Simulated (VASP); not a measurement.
Consider the following.

```
CoSi2
1.0
    4.19703     0.00000     0.00000
   -2.09852     3.63474     0.00000
    0.00000     0.00000     4.54439
Co Si
1 2
Direct
  0.00000   0.00000   0.00000
  0.33333   0.66667   0.50000
  0.66667   0.33333   0.50000
```
Starting moments (μB, in the order of the record's atoms Co Si Si): 3.0 0.0 0.0.

Computed with PBE GGA, VASP's PBE PAW potentials (set 64) (plane waves; VASP). Numerical set-up: 300 eV cut-off, 7×7×6 Γ-centred mesh, Fermi-Dirac smearing of 0.10 eV, potentials Co Si.

At this cut-off the stress carries a Pulay error, which pulls relaxed volumes low. Energy and stress use the plane-wave basis of the starting cell.

Problem. The ions, cell shape and volume are relaxed. What does this cell relax into?

Solution. 
```
CoSi2
1.0
    4.17005     0.00000     0.00000
   -2.08502     3.61137     0.00000
    0.00000     0.00000     2.48878
Co Si
1 2
Direct
  0.00000   0.00000   0.00000
  0.33333   0.66667   0.50000
  0.66667   0.33333   0.50000
```
Space group P6/mmm (191), at a tolerance of 0.03 Å. The cell ends with 0.00 μB, on the sites 0.00 0.00 0.00 μB.

Problem. How do energy and volume change from the first to the last step?

Solution. The energy (σ→0) changes by -1021.5 meV/atom and the volume by -45.9 %, in 15 ionic steps.

The structure was generated: CoSi2 was put into an ordered model structure, which need not be its known phase. This run relaxes it. Symmetry was kept, so distortions that lower it aren't found. The k-mesh is coarse (spacing up to 0.42 per Å, 2π included), so the numbers may not be converged in it. The run is one of a series of settings (EDIFFG = -0.01, IBRION = 2, ISIF = 3, NSW = 50 against the base run), some of them coarse on purpose.
